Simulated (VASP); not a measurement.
```
MnAs
1.0
    1.83127    -3.17185     0.00000
    1.83127     3.17185     0.00000
    0.00000     0.00000     5.45562
Mn As
2 2
Direct
  0.00000   0.00000   0.50000
  0.00000   0.00000   0.00000
  0.33333   0.66667   0.25000
  0.66667   0.33333   0.75000
```
Starting moments (μB, in the order of the record's atoms Mn Mn As As): 3.3 3.3 -0.1 -0.1.

These are MS2 meta-GGA, VASP's PBE PAW potentials (set 64) (plane waves; VASP) values and carry that method's errors. Numerical set-up: 520 eV cut-off, 11×11×6 Γ-centred mesh, tetrahedra with Blöchl corrections, potentials Mn_pv As.

### Question
Give the spin-up energies of bands 11 to 24 at the high-symmetry points, in eV from the Fermi level.

### Answer

```tsv
band	Γ	M	K	A	L	H
11	-4.73	-4.63	-5.60	-4.04	-4.01	-5.26
12	-4.23	-4.33	-4.28	-4.04	-4.01	-5.26
13	-3.68	-4.28	-4.28	-4.04	-3.96	-3.90
14	-3.68	-3.77	-3.30	-4.04	-3.96	-3.90
15	-3.30	-3.03	-2.98	-3.16	-2.98	-3.24
16	-3.30	-2.78	-2.79	-3.16	-2.98	-3.24
17	-2.08	-2.74	-2.78	-3.16	-2.90	-2.78
18	-2.08	-2.56	-2.46	-3.16	-2.90	-2.78
19	-0.74	-2.54	-2.46	-1.18	-2.52	-2.03
20	0.43	-2.11	-2.20	-1.18	-2.52	-2.03
21	0.43	-2.08	-0.66	2.15	0.37	-1.63
22	1.82	-0.49	-0.66	2.15	0.37	-1.63
23	2.99	1.05	0.28	2.15	1.49	3.07
24	2.99	3.48	0.28	2.15	1.49	3.07
```

### Question
Give the spin-down energies of bands 11 to 24 at the high-symmetry points, in eV from the Fermi level.

### Answer

| band | Γ | M | K | A | L | H |
|---|---|---|---|---|---|---|
| 11 | -3.35 | -3.68 | -4.75 | -2.39 | -2.82 | -4.96 |
| 12 | -1.41 | -3.45 | -3.33 | -2.39 | -2.82 | -4.96 |
| 13 | -0.04 | -3.09 | -3.33 | -2.39 | -2.55 | -2.36 |
| 14 | -0.04 | -2.55 | -2.99 | -2.39 | -2.55 | -2.36 |
| 15 | 0.04 | -1.58 | -0.23 | 0.65 | 0.01 | 0.52 |
| 16 | 0.04 | 0.80 | 0.80 | 0.65 | 0.01 | 0.52 |
| 17 | 0.26 | 0.82 | 0.80 | 0.65 | 1.16 | 0.77 |
| 18 | 0.26 | 1.06 | 1.04 | 0.65 | 1.16 | 0.77 |
| 19 | 1.63 | 1.07 | 1.46 | 0.83 | 1.22 | 1.38 |
| 20 | 1.85 | 1.74 | 1.46 | 0.83 | 1.22 | 1.38 |
| 21 | 1.85 | 1.97 | 2.09 | 3.49 | 2.48 | 1.86 |
| 22 | 2.95 | 2.44 | 2.09 | 3.49 | 2.48 | 1.86 |
| 23 | 3.77 | 3.72 | 2.93 | 3.49 | 3.48 | 4.61 |
| 24 | 4.80 | 5.06 | 2.93 | 3.49 | 3.48 | 4.61 |

It has no gap at this level: it comes out as a metal or semimetal.

The compound is MnAs in the NiAs type structure. It was relaxed first, which changed the volume by -7 %.
